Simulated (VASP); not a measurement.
Here is the system:

```
GaNi3
1.0
    3.53654     0.00000     0.00000
    0.00000     3.53654     0.00000
    0.00000     0.00000     3.53654
Ga Ni
1 3
Direct
  0.00000   0.00000   0.00000
  0.50000   0.00000   0.50000
  0.00000   0.50000   0.50000
  0.50000   0.50000   0.00000
```

These are PBE GGA, VASP's PBE PAW potentials (set 64) (plane waves; VASP) values and carry that method's errors. Settings: 400 eV cut-off, 7×7×7 Γ-centred mesh, first-order Methfessel-Paxton smearing of 0.10 eV, potentials Ga_d Ni.

The run has a spin-polarised start.

Predict the cell moment, energy per atom (σ→0), pressure.

```
Quantity                       Result
---------------------  --------------
cell moment                   0.82 μB
energy per atom (σ→0)  -5.108 eV/atom
pressure                     7.57 GPa
```

Give the moment on each site (PAW-sphere projection).

| site | moment (μB) |
|---|---|
| Ga1 | -0.02 |
| Ni2 | 0.29 |
| Ni3 | 0.29 |
| Ni4 | 0.29 |

The absolute energy has meaning only against runs of the same code, potentials and settings.

The structure comes from a computed database's GaNi3 entry (Pm-3m); how it stands against other phases isn't given here. The cell was not relaxed at this level.
